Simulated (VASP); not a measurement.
A VASP calculation is set up with these files.

**POSCAR**
```
NaNbO3
1
    4.0093400000     0.0000000000     0.0000000000
    0.0000000000     4.0093400000     0.0000000000
    0.0000000000     0.0000000000     4.0093400000
Na Nb O
1 1 3
Direct
  0.0299301132   0.0124708805   0.0000000000
  0.5000000000   0.5000000000   0.5000000000
  0.5000000000   0.5000000000   0.0000000000
  0.0000000000   0.5000000000   0.5000000000
  0.5000000000   0.0000000000   0.5000000000
```

### KPOINTS
```
kpoints
0
Gamma
4 4 4
0 0 0
```

INCAR:
```
SYSTEM=NaNbO3
IBRION=2
ISIF=2   # forces and stress, cell fixed
NSW=40   # most ionic steps
GGA=PE
PREC=Accurate
ISMEAR=0   # Gaussian
ALGO=Normal
LWAVE=.False.
LASPH=.True.   # aspherical one-centre terms
SIGMA=0.05
LMAXMIX=4   # l cut-off of mixed one-centre charges
ENCUT=520   # plane-wave cut-off (eV)
EDIFFG=-0.01   # ionic stop
EDIFF=1E-6
LCHARG=.False.
LREAL=.False.
NELM=100
```

POTCAR, in this order: Na_pv Nb_sv O (PBE.64 set). Program: vasp_std.

**Question.** Write an equivalent input for Quantum ESPRESSO's pw.x.

**Answer.** One equivalent input (not run):
```
&CONTROL
  calculation = 'relax'
  pseudo_dir = './pseudo'
  outdir = './out'
  tprnfor = .true.
  tstress = .true.
  nstep = 40
  forc_conv_thr = 0.00039
/
&SYSTEM
  ibrav = 0
  nat = 5
  ntyp = 3
  ecutwfc = 88
  occupations = 'smearing'
  smearing = 'gaussian'
  degauss = 0.003675
  input_dft = 'pbe'
/
&ELECTRONS
  conv_thr = 7.3e-08
  electron_maxstep = 100
/
&IONS
/
ATOMIC_SPECIES
  Na 22.990 Na.upf
  Nb 92.906 Nb.upf
  O 15.999 O.upf
CELL_PARAMETERS angstrom
     4.0093400    0.0000000    0.0000000
     0.0000000    4.0093400    0.0000000
     0.0000000    0.0000000    4.0093400
ATOMIC_POSITIONS crystal
  Na   0.0299301  0.0124709  0.0000000
  Nb   0.5000000  0.5000000  0.5000000
  O    0.5000000  0.5000000  0.0000000
  O    0.0000000  0.5000000  0.5000000
  O    0.5000000  0.0000000  0.5000000
K_POINTS automatic
  4 4 4 0 0 0
```
What does not carry over: the potentials are each code's own (VASP's PAW set, PseudoDojo norm-conserving files in pw.x), so ENCUT and ecutwfc are chosen apart and not converted; conv_thr bounds pw.x's estimated SCF error, while EDIFF bounds the energy change between steps; forc_conv_thr acts on force components and is met together with etot_conv_thr.

The structure comes from a computed database's NaNbO3 entry (Pm-3m); how it stands against other phases isn't given here. This run relaxes the ions in a fixed cell. It ends in space group Pm. Symmetry was kept, so distortions that lower it aren't found.
